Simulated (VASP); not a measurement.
All values below come from LDA (Ceperley-Alder, Perdew-Zunger), VASP's LDA PAW potentials (set 64) (plane waves; VASP).

VASP ran on this input.

File POSCAR:
```
WSi2
3.8913070
 -0.4095729033   0.4095729033   0.9999999726
  0.4095729033  -0.4095729033   0.9999999726
  0.4095729033   0.4095729033  -0.9999999726
Si W
2 1
Cart
 -0.0000000000   0.0000000000   1.3306822917
  0.0000000000  -0.0000000000   0.6693176534
  0.0000000000   0.0000000000   0.0000000000
```

INCAR:
```
SYSTEM=WSi2
PREC=Accurate; ENCUT=400; LREAL=.FALSE.
LASPH=.TRUE.; ICHARG=11
EDIFF=1E-7; NELM=100; ALGO=Normal
LMAXMIX=6
ISMEAR=0; SIGMA=0.05
LWAVE=.FALSE.; LCHARG=.FALSE.; LORBIT=11
```

KPOINTS:
```
k-points along high-symmetry lines
10
Line-mode
Reciprocal
  0.000000   0.000000   0.000000 ! GAMMA
  0.000000   0.000000   0.500000 ! X

  0.000000   0.000000   0.500000 ! X
  0.250000   0.250000   0.250000 ! P

  0.250000   0.250000   0.250000 ! P
  0.000000   0.500000  -0.000000 ! N

  0.000000   0.500000  -0.000000 ! N
  0.000000   0.000000   0.000000 ! GAMMA

  0.000000   0.000000   0.000000 ! GAMMA
  0.500000   0.500000  -0.500000 ! M

  0.500000   0.500000  -0.500000 ! M
  0.292017   0.707983  -0.292017 ! S

 -0.292017   0.292017   0.292017 ! S_0
  0.000000   0.000000   0.000000 ! GAMMA

  0.000000   0.000000   0.500000 ! X
 -0.084034   0.084034   0.500000 ! R

  0.500000   0.500000  -0.084034 ! G
  0.500000   0.500000  -0.500000 ! M
```

POTCAR, in this order: Si W_sv (LDA.64 set). Program: vasp_std. Read from the step before: CHGCAR.

Output of the run:

### OUTCAR
```
 ion  position               nearest neighbor table
   1  0.665  0.665  0.000-   2 2.57   3 2.60   3 2.60   3 2.60   3 2.60   3 2.60   2 2.61   2 2.61
                             2 2.61   2 2.61
   2  0.335  0.335  0.000-   1 2.57   3 2.60   3 2.60   3 2.60   3 2.60   3 2.60   1 2.61   1 2.61
                             1 2.61   1 2.61
   3  0.000  0.000  0.000-   2 2.60   1 2.60   1 2.60   1 2.60   1 2.60   2 2.60   2 2.60   2 2.60
                             1 2.60   2 2.60
  LATTYP: Found a body centered tetragonal cell.
 ALAT       =     3.1875478114
 C/A-ratio  =     2.4415677025
 Subroutine PRICEL returns:
 Original cell was already a primitive cell.
 Subroutine GETGRP returns: Found 16 space group operations
The static configuration has the point symmetry D_4h.
The dynamic configuration has the point symmetry D_4h.
 Subroutine INISYM returns: Found 16 space group operations
   k-points           NKPTS =     90   k-points in BZ     NKDIM =     90   number of bands    NBANDS=     15
   number of dos      NEDOS =    301   number of ions     NIONS =      3
   total plane-waves  NPLWV =  27000
   dimension x,y,z NGX =    30 NGY =   30 NGZ =   30
   dimension x,y,z NGXF=    60 NGYF=   60 NGZF=   60
   ions per type =               2   1
   PREC   = accura    normal or accurate (medium, high low for compatibility)
   ISTART =      0    job   : 0-new  1-cont  2-samecut
   ICHARG =     11    charge: 1-file 2-atom 10-const
   ISPIN  =      1    spin polarized calculation?
   LNONCOLLINEAR =      F non collinear calculations
   LSORBIT =      F    spin-orbit coupling
   INIWAV =      1    electr: 0-lowe 1-rand  2-diag
   ENCUT  =  400.0 eV  29.40 Ry    5.42 a.u.   7.33  7.33  7.33*2*pi/ulx,y,z
   NELM   =    100;   NELMIN=  2; NELMDL= -5     # of ELM steps
   EDIFF  = 0.1E-06   stopping-criterion for ELM
   LREAL  =      F    real-space projection
   NLSPLINE    = F    spline interpolate recip. space projectors
   LMAXMIX     =    6 max onsite mixed and CHGCAR
   VOSKOWN=      0    Vosko Wilk Nusair interpolation
   EDIFFG = 0.1E-05   stopping-criterion for IOM
   NSW    =      0    number of steps for IOM
   NBLOCK =      1;   KBLOCK =      1    inner block; outer block
   IBRION =     -1    ionic relax: 0-MD 1-quasi-New 2-CG
   NFREE  =      0    steps in history (QN), initial steepest desc. (CG)
   ISIF   =      2    stress and relaxation
   ISYM   =      2    0-nonsym 1-usesym 2-fastsym
   TEIN   =    0.0    initial temperature
   TEBEG  =    0.0;   TEEND  =   0.0 temperature during run
   SMASS  =  -3.00    Nose mass-parameter (am)
   PSTRESS=    0.0 pullay stress
   NELECT =      22.0000    total number of electrons
   EFERMI =   0.00;   METHOD = LEGACY
   ISMEAR =     0;   SIGMA  =   0.05  broadening in eV -4-tet -1-fermi 0-gaus
   IALGO  =     38    algorithm
   LDIAG  =      T    sub-space diagonalisation (order eigenvalues)
   IMIX   =      4    mixing-type and parameters
     AMIX     =   0.40;   BMIX     =  1.00
     AMIX_MAG =   1.60;   BMIX_MAG =  1.00
     AMIN     =   0.10
   GGA     = CA    functional components
   VOSKOWN =     0    Vosko Wilk Nusair interpolation
   LHFCALC =     F    Hartree Fock is set to
   LHFONE  =     F    Hartree Fock one center treatment
   AEXX    =    0.0000 exact exchange contribution
   IVDW    =     0    specifies the selected vdW correction
   LEPSILON=     F    determine dielectric tensor
   LRPA    =     F    only Hartree local field effects (RPA)
  energy-cutoff  :      400.00
  volume of cell :       39.54
      direct lattice vectors                 reciprocal lattice vectors
    -1.593773906  1.593773906  3.891306893     0.000000000  0.313720784  0.128491536
     1.593773906 -1.593773906  3.891306893     0.313720784  0.000000000  0.128491536
     1.593773906  1.593773906 -3.891306893     0.313720784  0.313720784  0.000000000
 k-point     1 :   0.0000 0.0000 0.0000  plane waves:     761
 k-point     2 :   0.0000 0.0000 0.0556  plane waves:     733
 k-point     3 :   0.0000 0.0000 0.1111  plane waves:     723
 k-point     4 :   0.0000 0.0000 0.1667  plane waves:     731
 k-point     5 :   0.0000 0.0000 0.2222  plane waves:     713
...
```

**OSZICAR**
```
       N       E                     dE             d eps       ncg     rms          rms(c)
DAV:   1     0.106273474609E+03    0.10627E+03   -0.97753E+03  2708   0.124E+03
DAV:   2    -0.227871495977E+02   -0.12906E+03   -0.12696E+03  3071   0.318E+02
DAV:   3    -0.262169335999E+02   -0.34298E+01   -0.32984E+01  3603   0.469E+01
DAV:   4    -0.262462218906E+02   -0.29288E-01   -0.29253E-01  3120   0.477E+00
DAV:   5    -0.262465674208E+02   -0.34553E-03   -0.34551E-03  3575   0.523E-01
DAV:   6    -0.262465756113E+02   -0.81905E-05   -0.81897E-05  3274   0.787E-02
DAV:   7    -0.262465758727E+02   -0.26142E-06   -0.26148E-06  3611   0.129E-02
DAV:   8    -0.262465758808E+02   -0.81254E-08   -0.85030E-08  2831   0.237E-03
   1 F= -.26246576E+02 E0= -.26246057E+02  d E =-.103692E-02
```

### OUTCAR
```
 val. band max:       12.3278876618   @ k =   0.2500   0.2500   0.2500

 cond. band min:      12.3984668041   @ k =   0.5000   0.5000  -0.2689



 k-point     1 :       0.0000    0.0000    0.0000
  band No.  band energies     occupation
      1     -61.1399      2.00000
      2     -25.6887      2.00000
      3     -25.6462      2.00000
      4     -25.6462      2.00000
      5      -1.9676      2.00000
      6       5.2493      2.00000
      7       8.5202      2.00000
      8       8.7583      2.00000
      9       9.3295      2.00000
     10       9.3295      2.00000
     11      12.8428      0.00000
     12      15.1052      0.00000
     13      15.1532      0.00000
     14      15.4024      0.00000
     15      15.4024      0.00000

 k-point     2 :       0.0000    0.0000    0.0556
  band No.  band energies     occupation
      1     -61.1394      2.00000
      2     -25.6873      2.00000
      3     -25.6534      2.00000
      4     -25.6525      2.00000
      5      -1.8650      2.00000
      6       5.3439      2.00000
      7       8.1264      2.00000
      8       8.7861      2.00000
      9       9.0617      2.00000
     10       9.7448      2.00000
     11      12.3227      1.34557
     12      14.9411      0.00000
     13      15.4736      0.00000
     14      15.4779      0.00000
     15      15.5046      0.00000

 k-point     3 :       0.0000    0.0000    0.1111
  band No.  band energies     occupation
      1     -61.1379      2.00000
      2     -25.6832      2.00000
      3     -25.6740      2.00000
      4     -25.6707      2.00000
      5      -1.5619      2.00000
      6       5.6118      2.00000
      7       7.5768      2.00000
      8       8.4243      2.00000
      9       8.8725      2.00000
     10      10.2910      2.00000
     11      11.1961      2.00000
     12      14.7134      0.00000
     13      15.6762      0.00000
     14      15.7222      0.00000
     15      16.1213      0.00000

...
```

The density is held fixed in this step, so its total energy and stress have no physical meaning. Unless said otherwise, spin-orbit coupling is left out, though it shifts the bands of the heavy elements here.

The compound is WSi2 in the MoSi2 type structure. It was relaxed first. It is a metal at this level: band 11 is empty at Γ, partly filled at the next k-point and full at the one after. The "val. band max" and "cond. band min" in the log only sort levels by occupation, so their difference is not a band gap.
